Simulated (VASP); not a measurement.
# Tm2MgC2 (P-3m1) in VASP: notebook

Tm2MgC2 is run at these levels: PBE; tasks: single point, relaxation of cell and atoms.

Everything below comes from runs of VASP 6.6.1. Logs are shortened: lines on timing, memory, paths and dates and some standing lists are left out, and cuts for length are marked.

## (1) The cell of the first run

Symmetry: P-3m1, No. 164, trigonal system. The conventional cell has a = 4.157 Å, b = 4.157 Å, c = 5.225 Å, α = 90.00°, β = 90.00°, γ = 120.00°. Within 3.4 Å of Tm (site symmetry 3m) lie 5 C at 2.42 to 2.64 Å and 3 Mg at 2.82 Å and 3 Tm at 3.31 Å. Mg (site symmetry -3m) has 6 C at 2.67 Å and 6 Tm at 2.82 Å within 3.5 Å. C (site symmetry 3m) has 5 Tm at 2.42 to 2.64 Å and 3 Mg at 2.67 Å within 3.2 Å.

The cell was built from a structure type or drawn by symmetry, and may not be a known phase.

## (2) Single point, PBE

Input file INCAR:

```
SYSTEM = Tm2MgC2
PREC     = Accurate       ! precision mode
ENCUT    = 600            ! plane-wave cutoff, eV
EDIFF    = 1E-6           ! SCF threshold, eV
ISMEAR   = 0              ! smearing method
SIGMA    = 0.2            ! smearing width, eV
LREAL    = .False.        ! projectors in reciprocal space
LASPH    = .True.         ! aspherical terms in the spheres
NELM     = 200            ! most SCF steps
ALGO     = Normal         ! electronic algorithm
ISIF     = 2              ! what is computed and relaxed
LWAVE    = .False.        ! write WAVECAR
LCHARG   = .False.        ! write CHGCAR
GGA      = PE             ! functional
NBANDS   = 22             ! bands
GGA_COMPAT= .False.      
LMAXMIX  = 6              ! l up to which the mixer works
```

Input file KPOINTS:

```
Automatic mesh
0
Gamma
  5 5 3
  0 0 0
```

Input file POSCAR:

```
Tm2MgC2
1.0
    4.1568105124     -0.0000000029      0.0000000000
   -2.0784052537      3.5999035039      0.0000000000
    0.0000000000      0.0000000000      5.2248245660
Tm Mg C
2 1 2
Direct
    0.3333333333      0.6666666667      0.7174522244
    0.6666666667      0.3333333333      0.2825477756
    0.0000000000      0.0000000000      0.0000000000
    0.3333333333      0.6666666667      0.2236616369
    0.6666666667      0.3333333333      0.7763383631
```

Potentials or basis: VASP PAW PBE potentials, release 64 (Tm_3, Mg, C), 4f in core.

On the command line:

```sh
cat potpaw_PBE.64/Tm_3/POTCAR potpaw_PBE.64/Mg/POTCAR potpaw_PBE.64/C/POTCAR > POTCAR
mpirun -np 1 vasp_std > vasp.out
```

OUTCAR:

```text
SYSTEM = Tm2MgC2
   PREC = Accurate
   ENCUT = 600
   EDIFF = 1E-6
   ISMEAR = 0
   LREAL = .False.
   LASPH = .True.
   NELM = 200
   ISIF = 2
   GGA = PE

 ion  position               nearest neighbor table
   1  0.333  0.667  0.717-   5 2.42   5 2.42   5 2.42   4 2.58   4 2.64   3 2.82   3 2.82   3 2.82
                             2 3.31   2 3.31   2 3.31   2 3.80   2 3.80   2 3.80
   2  0.667  0.333  0.283-   4 2.42   4 2.42   4 2.42   5 2.58   5 2.64   3 2.82   3 2.82   3 2.82
                             1 3.31   1 3.31   1 3.31   1 3.80   1 3.80   1 3.80
   3  0.000  0.000  0.000-   4 2.67   5 2.67   5 2.67   4 2.67   5 2.67   4 2.67   1 2.82   2 2.82
                             1 2.82   2 2.82   2 2.82   1 2.82
   4  0.333  0.667  0.224-   2 2.42   2 2.42   2 2.42   1 2.58   1 2.64   3 2.67   3 2.67   3 2.67

   5  0.667  0.333  0.776-   1 2.42   1 2.42   1 2.42   2 2.58   2 2.64   3 2.67   3 2.67   3 2.67

  LATTYP: Found a hexagonal cell.
 ALAT       =     4.1568105124
 C/A-ratio  =     1.2569311376

  Lattice vectors:

 A1 = (   4.1568105124,  -0.0000000029,   0.0000000000)
 A2 = (  -2.0784052537,   3.5999035039,   0.0000000000)
 A3 = (   0.0000000000,   0.0000000000,   5.2248245660)

Analysis of symmetry for initial positions (statically):
=====================================================================
 Subroutine PRICEL returns:
 Original cell was already a primitive cell.

 Routine SETGRP: Setting up the symmetry group for a
 hexagonal supercell.

 Subroutine GETGRP returns: Found 12 space group operations
 (whereof 12 operations were pure point group operations)
 out of a pool of 24 trial point group operations.

The static configuration has the point symmetry D_3d.

Analysis of symmetry for dynamics (positions and initial velocities):
=====================================================================
 Subroutine PRICEL returns:
 Original cell was already a primitive cell.

 Routine SETGRP: Setting up the symmetry group for a
 hexagonal supercell.

 Subroutine GETGRP returns: Found 12 space group operations
 (whereof 12 operations were pure point group operations)
 out of a pool of 24 trial point group operations.

The dynamic configuration has the point symmetry D_3d.

 Subroutine INISYM returns: Found 12 space group operations
 (whereof 12 operations are pure point group operations),
 and found     1 'primitive' translations

----------------------------------------------------------------------------------------

                                     Primitive cell

  volume of cell :      78.1849

  direct lattice vectors                    reciprocal lattice vectors
     4.156810512 -0.000000003  0.000000000     0.240569061  0.138892612  0.000000000
    -2.078405254  3.599903504  0.000000000     0.000000000  0.277785224  0.000000000
     0.000000000  0.000000000  5.224824566     0.000000000  0.000000000  0.191393986

  length of vectors
     4.156810512  4.156810512  5.224824566     0.277785224  0.277785224  0.191393986

  position of ions in fractional coordinates (direct lattice)
     0.333333333  0.666666667  0.717452224
     0.666666667  0.333333333  0.282547776
     0.000000000  0.000000000  0.000000000
     0.333333333  0.666666667  0.223661637
     0.666666667  0.333333333  0.776338363

  ion indices of the primitive-cell ions
   primitive index   ion index
                 1           1
                 2           2
                 3           3
                 4           4
                 5           5

----------------------------------------------------------------------------------------

 KPOINTS: Automatic mesh

Automatic generation of k-mesh.
 Grid dimensions read from file:
 generate k-points for:    5    5    3

 Generating k-lattice:

  Cartesian coordinates                     Fractional coordinates (reciprocal lattice)
     0.048113812  0.027778522  0.000000000     0.200000000 -0.000000000  0.000000000
     0.000000000  0.055557045  0.000000000     0.000000000  0.200000000  0.000000000
     0.000000000  0.000000000  0.063797995     0.000000000  0.000000000  0.333333333

  Length of vectors
     0.055557045  0.055557045  0.063797995

  Shift w.r.t. Gamma in fractional coordinates (k-lattice)
     0.000000000  0.000000000  0.000000000

 Subroutine IBZKPT returns following result:
 ===========================================

 Found     12 irreducible k-points:

 Following reciprocal coordinates:
            Coordinates               Weight
  0.000000  0.000000  0.000000      1.000000
  0.200000  0.000000  0.000000      6.000000
  0.400000  0.000000  0.000000      6.000000
  0.200000  0.200000  0.000000      6.000000
  0.400000  0.200000  0.000000      6.000000
  0.000000  0.000000  0.333333      2.000000
  0.200000  0.000000  0.333333      6.000000
  0.000000  0.200000  0.333333      6.000000
  0.400000  0.000000  0.333333      6.000000
  0.000000  0.400000  0.333333      6.000000
[... 102 lines left out ...]
      1     -20.5411      2.00000
      2     -20.4818      2.00000
      3     -20.4700      2.00000
      4     -20.2924      2.00000
      5     -20.2331      2.00000
      6     -20.1682      2.00000
[... 14 lines left out ...]
     21       9.5043      0.00000
     22      10.0257      0.00000

 k-point     4 :       0.2000    0.2000    0.0000
  band No.  band energies     occupation
      1     -20.5078      2.00000
      2     -20.4946      2.00000
      3     -20.4692      2.00000
      4     -20.2942      2.00000
      5     -20.2425      2.00000
      6     -20.1476      2.00000
[... 14 lines left out ...]
     21       9.1014      0.00000
     22       9.4540      0.00000

 k-point     5 :       0.4000    0.2000    0.0000
  band No.  band energies     occupation
      1     -20.5458      2.00000
      2     -20.4919      2.00000
      3     -20.4827      2.00000
      4     -20.2628      2.00000
      5     -20.2483      2.00000
      6     -20.2061      2.00000
[... 14 lines left out ...]
     21       9.3456      0.00000
     22       9.9813      0.00000

 k-point     6 :       0.0000    0.0000    0.3333
  band No.  band energies     occupation
      1     -20.4528      2.00000
      2     -20.3887      2.00000
      3     -20.3887      2.00000
      4     -20.2607      2.00000
      5     -20.2607      2.00000
      6     -20.1888      2.00000
[... 14 lines left out ...]
     21      10.8471      0.00000
     22      10.8647      0.00000

 k-point     7 :       0.2000    0.0000    0.3333
  band No.  band energies     occupation
      1     -20.5155      2.00000
      2     -20.4488      2.00000
      3     -20.4086      2.00000
      4     -20.2618      2.00000
      5     -20.2561      2.00000
      6     -20.1465      2.00000
[... 14 lines left out ...]
     21       9.6284      0.00000
     22      10.0978      0.00000

 k-point     8 :       0.0000    0.2000    0.3333
  band No.  band energies     occupation
      1     -20.5220      2.00000
      2     -20.4306      2.00000
      3     -20.4087      2.00000
      4     -20.2752      2.00000
      5     -20.2616      2.00000
      6     -20.1394      2.00000
[... 14 lines left out ...]
     21       9.4292      0.00000
     22      10.4397      0.00000

 k-point     9 :       0.4000    0.0000    0.3333
  band No.  band energies     occupation
      1     -20.5990      2.00000
      2     -20.5445      2.00000
      3     -20.4385      2.00000
      4     -20.2656      2.00000
      5     -20.2041      2.00000
      6     -20.1402      2.00000
[... 14 lines left out ...]
     21      10.1024      0.00000
     22      10.5200      0.00000

 k-point    10 :       0.0000    0.4000    0.3333
  band No.  band energies     occupation
      1     -20.6034      2.00000
      2     -20.5337      2.00000
      3     -20.4386      2.00000
      4     -20.2655      2.00000
      5     -20.2218      2.00000
      6     -20.1293      2.00000
[... 14 lines left out ...]
     21       9.8893      0.00000
     22      10.3430      0.00000

 k-point    11 :       0.2000    0.2000    0.3333
  band No.  band energies     occupation
      1     -20.5715      2.00000
      2     -20.5219      2.00000
      3     -20.4461      2.00000
      4     -20.2771      2.00000
      5     -20.2183      2.00000
      6     -20.1283      2.00000
[... 14 lines left out ...]
     21       9.6101      0.00000
     22      10.2194      0.00000

 k-point    12 :       0.4000    0.2000    0.3333
  band No.  band energies     occupation
      1     -20.5949      2.00000
      2     -20.5604      2.00000
      3     -20.4809      2.00000
      4     -20.2897      2.00000
      5     -20.1752      2.00000
      6     -20.1393      2.00000
[... 14 lines left out ...]
     21       9.8384      0.00000
     22      10.2613      0.00000

------------------------ aborting loop because EDIFF is reached ----------------------------------------

  FORCE on cell =-STRESS in cart. coord.  units (eV):
  Direction    XX          YY          ZZ          XY          YZ          ZX
  --------------------------------------------------------------------------------------
  -------------------------------------------------------------------------------------
  Total        0.3865196      0.3865196      0.1196001     -0.0000000      0.0000000      0.0000000
  in kB        7.9206225      7.9206225      2.4508636     -0.0000000      0.0000000      0.0000000
  external PRESSURE =       6.0973696 kB  Pullay stress =       0.0000000 kB

 VOLUME and BASIS-vectors are now :
 -----------------------------------------------------------------------------
  energy-cutoff  :      600.00
  volume of cell :       78.18
      direct lattice vectors                 reciprocal lattice vectors
     4.156810512 -0.000000003  0.000000000     0.240569061  0.138892612  0.000000000
    -2.078405254  3.599903504  0.000000000     0.000000000  0.277785224  0.000000000
     0.000000000  0.000000000  5.224824566     0.000000000  0.000000000  0.191393986

 POSITION                                       TOTAL-FORCE (eV/Angst)
 -----------------------------------------------------------------------------------
      0.00000      2.39994      3.74856        -0.000000      0.000000     -0.058499
      2.07841      1.19997      1.47626         0.000000     -0.000000      0.058499
      0.00000      0.00000      0.00000         0.000000      0.000000      0.000000
      0.00000      2.39994      1.16859        -0.000000     -0.000000     -0.023933
      2.07841      1.19997      4.05623         0.000000      0.000000      0.023933
 -----------------------------------------------------------------------------------
    total drift:                               -0.000000      0.000000      0.000000

  FREE ENERGIE OF THE ION-ELECTRON SYSTEM (eV)
  ---------------------------------------------------
  free  energy   TOTEN  =       -28.9066427803 eV

  energy  without entropy=      -28.8981195100  energy(sigma->0) =      -28.90238115
```

Wall time 27 s (1 thread of Intel Xeon Platinum 8259CL at 2.50GHz (Skylake/Cascade Lake), shared host); peak memory 0.23 GiB.

Results:

```
Free energy            : -28.9066 eV
Pressure               : 0.6 GPa
Largest force          : 0.058 eV/Å
Band gap on the k mesh : zero (bands 14 and 15 overlap by 0.48 eV)
```

Forces in eV/Å, atoms in the order of the input:
```
Tm   0.000  0.000 -0.058
Tm   0.000  0.000  0.058
Mg   0.000  0.000  0.000
C    0.000  0.000 -0.024
C    0.000  0.000  0.024
```

Stress tensor (GPa, compression positive):
```
0.79 0.00 0.00
0.00 0.79 0.00
0.00 0.00 0.25
```

Levels at points of the mesh, in eV from the Fermi level:
| k point | band 11 | band 12 | band 13 | band 14 | band 15 | band 16 | band 17 | band 18 |
| --- | --- | --- | --- | --- | --- | --- | --- | --- |
| (0.00, 0.00, 0.00) | -2.32 | -2.17 | -2.17 | 0.60 | 0.64 | 1.66 | 1.66 | 3.38 |

Caveat: the k points lie up to 0.40 Å⁻¹ apart; spin-orbit coupling is left out, which moves the levels of the heavy elements; the 4f electrons are frozen in the core, so they carry no moment and show no levels. Spin polarisation is off, so any magnetic state and its effect on volume and gap are missing.

## (3) Single point, PBE

Input file INCAR:

```
SYSTEM = Tm2MgC2
PREC = Accurate
ENCUT = 600
EDIFF = 1E-6
ISMEAR = 0
SIGMA = 0.1
LREAL = .FALSE.
LASPH = .TRUE.
NELM = 200
ALGO = Normal
ISIF = 2
LWAVE = .FALSE.
LCHARG = .FALSE.
GGA = PE
NBANDS = 22
GGA_COMPAT = .FALSE.
LMAXMIX = 6
```

Input file KPOINTS:

```
Automatic mesh
0
G
  6 6 4
  0 0 0
```

POSCAR, as its differences from that of step 2:

```diff
@@ -2,4 +2,4 @@
 1.0
-    4.1568105124     -0.0000000029      0.0000000000
-   -2.0784052537      3.5999035039      0.0000000000
+    4.1568105124      0.0000000000      0.0000000000
+   -2.0784052562      3.5999035025      0.0000000000
     0.0000000000      0.0000000000      5.2248245660
```

Potentials or basis: VASP PAW PBE potentials, release 64 (Tm_3, Mg, C), 4f in core.

On the command line:

```sh
cat potpaw_PBE.64/Tm_3/POTCAR potpaw_PBE.64/Mg/POTCAR potpaw_PBE.64/C/POTCAR > POTCAR
mpirun -np 1 vasp_std > vasp.out
```

Run time: 44 s. Hardware: 1 thread of Intel Xeon Platinum 8259CL at 2.50GHz (Skylake/Cascade Lake), shared host; peak memory 0.25 GiB.

The run converged. Its results:

```yaml
Free_energy: -28.9035 eV
Pressure: 0.7 GPa
Largest_force: 0.025 eV/Å
Band_gap_on_the_k_mesh: zero (bands 14 and 15 overlap by 0.96 eV)
```

Forces on the atoms (eV/Å):
```
Tm   0.000  0.000 -0.025
Tm   0.000  0.000  0.025
Mg   0.000  0.000  0.000
C    0.000  0.000 -0.008
C    0.000  0.000  0.008
```

Stress tensor (GPa, compression positive):
```
0.82 0.00 0.00
0.00 0.82 0.00
0.00 0.00 0.34
```

Levels at points of the mesh, in eV from the Fermi level:
```
           k point  band 11  band 12  band 13  band 14  band 15  band 16  band 17  band 18
(0.00, 0.00, 0.00)    -2.33    -2.19    -2.19     0.58     0.63     1.64     1.64     3.37
(0.50, 0.00, 0.00)    -1.71    -1.64    -1.47    -0.42     1.10     1.43     2.12     3.05
(0.00, 0.00, 0.50)    -2.69    -2.38    -2.38    -2.01     1.85     1.90     3.72     3.72
(0.50, 0.00, 0.50)    -2.28    -2.06    -1.63    -0.66     1.67     1.86     3.01     3.53
```

Caveat: spin-orbit coupling is left out, which moves the levels of the heavy elements; the 4f electrons are frozen in the core, so they carry no moment and show no levels. Spin polarisation is off, so any magnetic state and its effect on volume and gap are missing.

## (4) Relaxation of cell and atoms, PBE

This run uses another cell than the first one, of 20.12 Å³/atom.

Input file INCAR:

```
PREC = Accurate ; ENCUT = 600
EDIFF = 1E-7 ; ISMEAR = 0
SIGMA = 0.2 ; LREAL = False
LASPH = True ; NELM = 200
ALGO = Normal ; ISIF = 3
LWAVE = False ; LCHARG = False
GGA = PE ; IBRION = 2
NSW = 36 ; EDIFFG = -0.08
GGA_COMPAT = False ; NELMIN = 4
LMAXMIX = 6
```

Input file KPOINTS:

```
Automatic mesh
0
Gamma
  5 5 3
```

Input file POSCAR:

```
Tm2MgC2
1.0
    4.1441060100      0.0000000000      0.0000000000
   -2.0720530000      3.5889010800      0.0000000000
    0.0000000000      0.0000000000      6.7634673900
Tm Mg C
2 1 2
Direct
    0.3333333300      0.6666666700      0.6387000100
    0.6666666700      0.3333333300      0.3612999900
    0.0000000000      0.0000000000      0.0000000000
    0.3333333300      0.6666666700      0.2719200000
    0.6666666700      0.3333333300      0.7280800000
```

On the command line:

```sh
cat potpaw_PBE.64/Tm_3/POTCAR potpaw_PBE.64/Mg/POTCAR potpaw_PBE.64/C/POTCAR > POTCAR
mpirun -np 1 vasp_std > vasp.out
```

It took 6 min on 1 thread of Intel Xeon Platinum 8259CL at 2.50GHz (Skylake/Cascade Lake), shared host; peak memory 0.29 GiB.

Results (log left out):

| Item | Value |
| --- | --- |
| Free energy | -28.9135 eV |
| Relaxed volume | 15.74 Å³/atom |
| Relaxed cell | a = 4.170 Å, b = 4.170 Å, c = 5.226 Å, α = 90.00°, β = 90.00°, γ = 120.00° |
| Space group after relaxing (to 0.1 Å) | P-3m1 (No. 164) |
| Energy gained by relaxing | 344.5 meV/atom |
| Ionic steps | 12 |
| Pressure after relaxing | -0.1 GPa |
| Largest force after relaxing | 0.074 eV/Å |
| Band gap on the k mesh | zero (bands 14 and 15 overlap by 0.43 eV) |

Forces on the atoms (eV/Å):
```
Tm   0.000  0.000 -0.037
Tm   0.000  0.000  0.037
Mg   0.000  0.000  0.000
C    0.000  0.000 -0.074
C    0.000  0.000  0.074
```

The path:
| step | energy change (eV) | largest force (eV/Å) | pressure (GPa) | volume (Å³) |
| --- | --- | --- | --- | --- |
| 1 | 0.0000 | 2.5492 | -7.61 | 100.59 |
| 2 | -0.7361 | 1.4579 | 3.07 | 87.31 |
| 3 | -0.7372 | 1.3848 | 3.84 | 86.67 |
| 4 | -1.0478 | 0.7508 | 0.35 | 87.68 |
| 5 | -1.1187 | 0.7347 | -2.56 | 88.68 |
| 6 | -1.3826 | 0.5512 | -2.31 | 84.95 |
| 7 | -1.3644 | 0.2769 | 10.81 | 72.75 |
| 8 | -1.5522 | 0.5620 | -0.67 | 81.54 |
| 9 | -1.6771 | 0.4649 | 2.71 | 77.24 |
| 10 | -1.6728 | 0.2689 | -1.55 | 79.71 |
| 11 | -1.7136 | 0.1150 | 0.24 | 78.45 |
| 12 | -1.7227 | 0.0738 | -0.09 | 78.71 |

Final structure:
```
CELL_PARAMETERS angstrom
4.17041 0.00000 0.00000
-2.08521 3.61168 0.00000
0.00000 0.00000 5.22580
ATOMIC_POSITIONS crystal
Tm 0.33333 0.66667 0.71718
Tm 0.66667 0.33333 0.28282
Mg 0.00000 0.00000 0.00000
C 0.33333 0.66667 0.22535
C 0.66667 0.33333 0.77465
```

Levels at points of the mesh, in eV from the Fermi level:
```
           k point  band 10  band 11  band 12  band 13  band 14  band 15  band 16  band 17  band 18
(0.00, 0.00, 0.00)    -2.34    -2.30    -2.15    -2.15     0.55     0.64     1.66     1.66     3.34
```

Caveat: the electronic state changed during the relaxation; the volume moved by over 15 % at a fixed basis, so the end points are rough; spin-orbit coupling is left out, which moves the levels of the heavy elements; the 4f electrons are frozen in the core, so they carry no moment and show no levels; the relaxation stopped at a loose force limit of 0.08 eV/Å, so its end isn't a converged minimum. Spin polarisation is off, so any magnetic state and its effect on volume and gap are missing.

## (5) Overview

```csv
task,cell,k mesh,smearing,gap on the mesh (eV),pressure (GPa),largest force (eV/Å)
single point,"a = 4.157, b = 4.157, c = 5.225 Å, angles 90.0, 90.0, 120.0°, 5 atoms, atomic positions A",5 × 5 × 3,gaussian 0.2 eV,none,0.6,0.06
single point,"a = 4.157, b = 4.157, c = 5.225 Å, angles 90.0, 90.0, 120.0°, 5 atoms, atomic positions A",6 × 6 × 4,gaussian 0.1 eV,none,0.7,0.03
relaxation of cell and atoms,"relaxed from a = 4.144, b = 4.144, c = 6.763 Å, angles 90.0, 90.0, 120.0°, 5 atoms, atomic positions B",5 × 5 × 3,gaussian 0.2 eV,none,-0.1,0.07
```

Alike in all rows: level PBE; potentials or basis VASP PAW PBE potentials, release 64 (Tm_3, Mg, C), 4f in core; no spin polarisation; cutoff (eV) 600.

Caveats: some runs use coarse meshes; spin-orbit coupling is left out, which moves the levels of the heavy elements; the 4f electrons are frozen in the core, so they carry no moment and show no levels; the electronic state changed during the relaxation (at least some runs); the volume moved by over 15 % at a fixed basis, so the end points are rough (at least some runs); the relaxation stopped at a loose force limit of 0.08 eV/Å, so its end isn't a converged minimum (at least some runs).

Total energies depend on the potentials used, so only differences within one code and one set of settings carry meaning.
